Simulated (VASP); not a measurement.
Take ZrS₂ (1T layered), without spin-orbit terms, in VASP with PAW potentials, and its band gap. Without a dispersion term in the relaxation, distances and binding between the weakly bound layers, chains or molecules are unreliable, and so is what depends on them.

Task: One run gives 0.46 eV. Which level is it?
(A) PBE (own cell)
(B) HSE06 (PBE cell)
(C) LDA (own cell)
(D) PBEsol (own cell)

Result: C, LDA (own cell).  The others give 1.11 (PBE (own cell) [volume +14 % from the start]), 0.76 (PBEsol (own cell)), 1.94 (HSE06 (PBE cell) [volume +12 % from the start]).

Only levels that ran to the end are used. Left out are those held back, those with too coarse a band path, GW runs whose mesh misses a band edge, hybrids' fits of cells that aren't cubic and levels without matching references; a question may draw on a part of the rest.

The compound is ZrS2 in the 1T layered structure.
